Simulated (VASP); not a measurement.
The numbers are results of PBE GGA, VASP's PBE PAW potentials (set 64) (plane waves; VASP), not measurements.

The input files of a VASP run:

INCAR:
```
SYSTEM = Pd, (111) planes slid
PREC = Normal
ENCUT = 400
EDIFF = 1E-5
NELM = 100
ALGO = Normal
LREAL = Auto
LASPH = .TRUE.
ISMEAR = 1
SIGMA = 0.1
GGA = PE
LMAXMIX = 4
LWAVE = .TRUE.
LCHARG = .FALSE.
NELMIN = 4
SYMPREC = 1E-4
IBRION = 2
ISIF = 2
NSW = 0
EDIFFG = -0.03
```

KPOINTS:
```
Automatic mesh
0
Gamma
  14 14 2
0 0 0
```

**POSCAR**
```
Pd, (111) planes slid
1
    2.7506450000     0.0000000000     0.0000000000
   -1.3753230000     2.3821290000     0.0000000000
   -1.2034070000    -0.6947880000    20.2130330000
Pd
9
Direct
  0.0000580000   0.0000290000   0.0001000000
  0.7315400000   0.3657700000   0.1112110000
  0.4630210000   0.7315110000   0.2223220000
  0.1945030000   0.0972510000   0.3334330000
  0.9259840000   0.4629920000   0.4445440000
  0.6574660000   0.8287330000   0.5556560000
  0.3889470000   0.1944740000   0.6667670000
  1.1204290000   0.5602140000   0.7778780000
  0.8519100000   0.9259550000   0.8889890000
```

POTCAR, in this order: Pd (PBE.64 set). Program: vasp_std.

Output of the run:

OSZICAR:
```
       N       E                     dE             d eps       ncg     rms          rms(c)
DAV:   1     0.544014022689E+03    0.54401E+03   -0.39093E+04 12360   0.133E+03
DAV:   2    -0.295220168691E+02   -0.57354E+03   -0.54745E+03 13116   0.333E+02
DAV:   3    -0.483375420641E+02   -0.18816E+02   -0.17901E+02 13382   0.620E+01
DAV:   4    -0.485782336598E+02   -0.24069E+00   -0.23949E+00 12868   0.692E+00
DAV:   5    -0.485820426160E+02   -0.38090E-02   -0.38084E-02 13168   0.904E-01    0.240E+01
DAV:   6    -0.502355178552E+02   -0.16535E+01   -0.25179E+01 13380   0.298E+01    0.221E+01
DAV:   7    -0.589902260261E+02   -0.87547E+01   -0.55904E+01 14940   0.659E+01    0.272E+01
DAV:   8    -0.595864898279E+02   -0.59626E+00   -0.59184E+01 14570   0.482E+01    0.286E+01
DAV:   9    -0.501633438620E+02    0.94231E+01   -0.12742E+01 13326   0.217E+01    0.161E+01
DAV:  10    -0.493357357358E+02    0.82761E+00   -0.19129E+01 13236   0.271E+01    0.152E+01
DAV:  11    -0.468094529602E+02    0.25263E+01   -0.54953E+00 13274   0.179E+01    0.861E+00
DAV:  12    -0.467117549842E+02    0.97698E-01   -0.56968E+00 13482   0.136E+01    0.846E+00
DAV:  13    -0.462421938842E+02    0.46956E+00   -0.18230E+00 13240   0.818E+00    0.451E+00
DAV:  14    -0.461579501278E+02    0.84244E-01   -0.14293E+00 13330   0.566E+00    0.363E+00
DAV:  15    -0.461274310618E+02    0.30519E-01   -0.44023E-02 12832   0.124E+00    0.292E+00
DAV:  16    -0.461306389979E+02   -0.32079E-02   -0.56876E-03 13068   0.408E-01    0.306E+00
DAV:  17    -0.461009793220E+02    0.29660E-01   -0.55062E-01 13380   0.361E+00    0.214E+00
DAV:  18    -0.460839166617E+02    0.17063E-01   -0.34018E-02 12930   0.113E+00    0.135E+00
DAV:  19    -0.460930279123E+02   -0.91113E-02   -0.81783E-03 13220   0.448E-01    0.182E+00
DAV:  20    -0.460764872049E+02    0.16541E-01   -0.27172E-02 13498   0.793E-01    0.849E-01
DAV:  21    -0.460733183762E+02    0.31688E-02   -0.49978E-03 13238   0.339E-01    0.451E-01
DAV:  22    -0.460722132938E+02    0.11051E-02   -0.31918E-03 13190   0.261E-01    0.174E-01
DAV:  23    -0.460721005136E+02    0.11278E-03   -0.46763E-04 12902   0.107E-01    0.784E-02
DAV:  24    -0.460720815915E+02    0.18922E-04   -0.18890E-04  7692   0.613E-02    0.346E-02
DAV:  25    -0.460720771397E+02    0.44518E-05   -0.15146E-05  6576   0.239E-02
   1 F= -.46072077E+02 E0= -.46070787E+02  d E =-.387013E-02
```

**OUTCAR**
```
------------------------ aborting loop because EDIFF is reached ----------------------------------------
  FORCE on cell =-STRESS in cart. coord.  units (eV):
  Direction    XX          YY          ZZ          XY          YZ          ZX
  --------------------------------------------------------------------------------------
  Total        5.4038081      5.3943227     13.6722580      0.0082156      0.3682467      0.6378229
  in kB       65.3701073     65.2553620    165.3939126      0.0993847      4.4546970      7.7157721
  external PRESSURE =      98.6731273 kB  Pullay stress =       0.0000000 kB
  volume of cell :      132.44
      direct lattice vectors                 reciprocal lattice vectors
     2.750645000  0.000000000  0.000000000     0.363551094  0.209896350  0.028859271
    -1.375323000  2.382129000  0.000000000     0.000000000  0.419792547  0.014429642
    -1.203407000 -0.694788000 20.213033000     0.000000000  0.000000000  0.049473031
 POSITION                                       TOTAL-FORCE (eV/Angst)
 -----------------------------------------------------------------------------------
     -0.00000     -0.00000      0.00202         0.272332      0.157231      3.450624
      1.37532      0.79404      2.24791         0.006147      0.003549     -0.000809
     -0.00000      1.58809      4.49380         0.004965      0.002867      0.027333
      0.00000     -0.00000      6.73969        -0.000699     -0.000404      0.004993
      1.37532      0.79404      8.98558         0.000000      0.000000      0.000000
     -0.00000      1.58809     11.23149         0.000699      0.000404     -0.004993
     -0.00000      0.00000     13.47738        -0.004965     -0.002867     -0.027333
     -1.37532      0.79404     15.72327        -0.006147     -0.003549      0.000809
     -0.00000      1.58809     17.96916        -0.272332     -0.157231     -3.450624
 -----------------------------------------------------------------------------------
    total drift:                               -0.000972     -0.000559      0.002069
  FREE ENERGIE OF THE ION-ELECTRON SYSTEM (eV)
  ---------------------------------------------------
  free  energy   TOTEN  =       -46.0720771397 eV

  energy  without entropy=      -46.0682070103  energy(sigma->0) =      -46.07078710
```
(Selected blocks of OUTCAR.)

The cell is a supercell, built from Pd (fcc).
